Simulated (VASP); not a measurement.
These are HSE06 screened hybrid, VASP's PBE PAW potentials (set 64) (plane waves; VASP 6.6.1) values and carry that method's errors.

Input for VASP

**POSCAR**
```
BAs
1
    0.0000000000     2.4325160000     2.4325160000
    2.4325160000     0.0000000000     2.4325160000
    2.4325160000     2.4325160000     0.0000000000
B As
1 1
Direct
  0.2500000000   0.2500000000   0.2500000000
  0.0000000000   0.0000000000   0.0000000000
```

**KPOINTS**
```
Automatic mesh
0
G
  9 9 9
0 0 0
```

**INCAR**
```
SYSTEM=BAs
PREC=Accurate; ENCUT=400; LREAL=.False.
LASPH=.True.; ISYM=3
EDIFF=1E-6; NELM=100; ALGO=Normal
LMAXMIX=4
ISMEAR=0; SIGMA=0.02
GGA=PE; LHFCALC=.True.; AEXX=0.25
HFSCREEN=0.2; PRECFOCK=Fast
ISIF=2
LWAVE=.False.; LCHARG=.False.
```

POTCAR, in this order: B As (PBE.64 set). Program: vasp_std.

The resulting files:

**OUTCAR**
```
 ion  position               nearest neighbor table
   1  0.250  0.250  0.250-   2 2.11   2 2.11   2 2.11   2 2.11
   2  0.000  0.000  0.000-   1 2.11   1 2.11   1 2.11   1 2.11
  LATTYP: Found a face centered cubic cell.
 ALAT       =     4.8650320000
 Subroutine PRICEL returns:
 Original cell was already a primitive cell.
 Subroutine GETGRP returns: Found 24 space group operations
The static configuration has the point symmetry T_d .
The dynamic configuration has the point symmetry T_d .
 Subroutine INISYM returns: Found 24 space group operations
 Subroutine IBZKPT returns following result:
 Found     35 irreducible k-points:

 Following reciprocal coordinates:
            Coordinates               Weight
  0.000000  0.000000  0.000000      1.000000
  0.111111  0.000000  0.000000      8.000000
  0.222222  0.000000  0.000000      8.000000
  0.333333  0.000000  0.000000      8.000000
  0.444444  0.000000  0.000000      8.000000
  0.111111  0.111111  0.000000      6.000000
  0.222222  0.111111  0.000000     24.000000
  0.333333  0.111111  0.000000     24.000000
  0.444444  0.111111  0.000000     24.000000
 -0.444444  0.111111  0.000000     24.000000
 -0.333333  0.111111  0.000000     24.000000
 -0.222222  0.111111  0.000000     24.000000
 -0.111111  0.111111  0.000000     12.000000
  0.222222  0.222222  0.000000      6.000000
  0.333333  0.222222  0.000000     24.000000
  0.444444  0.222222  0.000000     24.000000
 -0.444444  0.222222  0.000000     24.000000
 -0.333333  0.222222  0.000000     24.000000
 -0.222222  0.222222  0.000000     12.000000
  0.333333  0.333333  0.000000      6.000000
  0.444444  0.333333  0.000000     24.000000
 -0.444444  0.333333  0.000000     24.000000
 -0.333333  0.333333  0.000000     12.000000
  0.444444  0.444444  0.000000      6.000000
 -0.444444  0.444444  0.000000     12.000000
  0.333333  0.222222  0.111111     24.000000
  0.444444  0.222222  0.111111     48.000000
 -0.444444  0.222222  0.111111     48.000000
  0.444444  0.333333  0.111111     24.000000
 -0.444444  0.333333  0.111111     48.000000
 -0.333333  0.333333  0.111111     48.000000
 -0.222222  0.333333  0.111111     24.000000
 -0.444444  0.444444  0.111111     24.000000
 -0.333333  0.444444  0.111111     24.000000
 -0.333333  0.444444  0.222222     24.000000
 Subroutine IBZKPT_HF returns following result:
   k-points           NKPTS =     35   k-points in BZ     NKDIM =    729   number of bands    NBANDS=      8
   number of dos      NEDOS =    301   number of ions     NIONS =      2
   total plane-waves  NPLWV =  13824
   dimension x,y,z NGX =    24 NGY =   24 NGZ =   24
   dimension x,y,z NGXF=    48 NGYF=   48 NGZF=   48
   ions per type =               1   1
   PREC   = accura    normal or accurate (medium, high low for compatibility)
   ISTART =      0    job   : 0-new  1-cont  2-samecut
   ICHARG =      2    charge: 1-file 2-atom 10-const
   ISPIN  =      1    spin polarized calculation?
   LNONCOLLINEAR =      F non collinear calculations
   LSORBIT =      F    spin-orbit coupling
   INIWAV =      1    electr: 0-lowe 1-rand  2-diag
   ENCUT  =  400.0 eV  29.40 Ry    5.42 a.u.   5.61  5.61  5.61*2*pi/ulx,y,z
   NELM   =    100;   NELMIN=  2; NELMDL= -5     # of ELM steps
   EDIFF  = 0.1E-05   stopping-criterion for ELM
   LREAL  =      F    real-space projection
   NLSPLINE    = F    spline interpolate recip. space projectors
   LMAXMIX     =    4 max onsite mixed and CHGCAR
   VOSKOWN=      0    Vosko Wilk Nusair interpolation
   EDIFFG = 0.1E-04   stopping-criterion for IOM
   NSW    =      0    number of steps for IOM
   NBLOCK =      1;   KBLOCK =      1    inner block; outer block
...
```

File OSZICAR:
```
       N       E                     dE             d eps       ncg     rms          rms(c)
DAV:   1    -0.552993272614E+03   -0.55299E+03   -0.32509E+03   560   0.697E+02
DAV:   2    -0.571450585674E+03   -0.18457E+02   -0.17586E+02   936   0.895E+01
DAV:   3    -0.571677301024E+03   -0.22672E+00   -0.22671E+00   624   0.125E+01
DAV:   4    -0.571677634106E+03   -0.33308E-03   -0.33298E-03   840   0.540E-01
DAV:   5    -0.138979063609E+02    0.55778E+03   -0.31623E+00   560   0.127E+01    0.611E+00
DAV:   6    -0.132985577029E+02    0.59935E+00   -0.11521E+00   640   0.613E+00    0.369E+00
DAV:   7    -0.132584154353E+02    0.40142E-01   -0.45924E-01   640   0.360E+00    0.203E+00
DAV:   8    -0.132561043147E+02    0.23111E-02   -0.37436E-02   720   0.121E+00    0.109E+00
DAV:   9    -0.132505314345E+02    0.55729E-02   -0.52451E-03   584   0.500E-01    0.633E-01
DAV:  10    -0.132493318759E+02    0.11996E-02   -0.32795E-03   632   0.361E-01    0.385E-01
DAV:  11    -0.132491981204E+02    0.13376E-03   -0.53891E-04   712   0.161E-01    0.240E-01
DAV:  12    -0.132491673228E+02    0.30798E-04   -0.88664E-05   632   0.760E-02    0.143E-01
DAV:  13    -0.132491747313E+02   -0.74085E-05   -0.45289E-05   728   0.517E-02    0.823E-02
DAV:  14    -0.132491874066E+02   -0.12675E-04   -0.15732E-05   712   0.326E-02    0.466E-02
DAV:  15    -0.132491955874E+02   -0.81808E-05   -0.50005E-06   736   0.201E-02    0.264E-02
DAV:  16    -0.132492001322E+02   -0.45448E-05   -0.20569E-06   688   0.133E-02    0.152E-02
DAV:  17    -0.132492024749E+02   -0.23427E-05   -0.88883E-07   576   0.877E-03    0.882E-03
DAV:  18    -0.132492037580E+02   -0.12831E-05   -0.37428E-07   328   0.571E-03    0.521E-03
DAV:  19    -0.132492044397E+02   -0.68172E-06   -0.17875E-07   328   0.404E-03
   1 F= -.13249204E+02 E0= -.13249204E+02  d E =-.180360E-17
```

File OUTCAR:
```
------------------------ aborting loop because EDIFF is reached ----------------------------------------
  FORCE on cell =-STRESS in cart. coord.  units (eV):
  Direction    XX          YY          ZZ          XY          YZ          ZX
  --------------------------------------------------------------------------------------
  Total       -1.3857060     -1.3857060     -1.3857060      0.0000000      0.0000000      0.0000000
  in kB      -77.1231153    -77.1231153    -77.1231153      0.0000000      0.0000000      0.0000000
  external PRESSURE =     -77.1231153 kB  Pullay stress =       0.0000000 kB
  volume of cell :       28.79
      direct lattice vectors                 reciprocal lattice vectors
     0.000000000  2.432516000  2.432516000    -0.205548494  0.205548494  0.205548494
     2.432516000  0.000000000  2.432516000     0.205548494 -0.205548494  0.205548494
     2.432516000  2.432516000  0.000000000     0.205548494  0.205548494 -0.205548494
  FREE ENERGIE OF THE ION-ELECTRON SYSTEM (eV)
  ---------------------------------------------------
  free  energy   TOTEN  =       -13.2492044397 eV

  energy  without entropy=      -13.2492044397  energy(sigma->0) =      -13.24920444

  exchange ACFDT corr.  =         0.00000000  see jH, gK, PRB 81, 115126
```
(Selected blocks of OUTCAR.)

At this cut-off the stress carries a Pulay error, which pulls relaxed volumes low.

The structure comes from a computed database's BAs entry; how it stands against other phases isn't given here. The cell was scaled from that entry's and not relaxed; it is stretched at this level, hence the negative pressure.
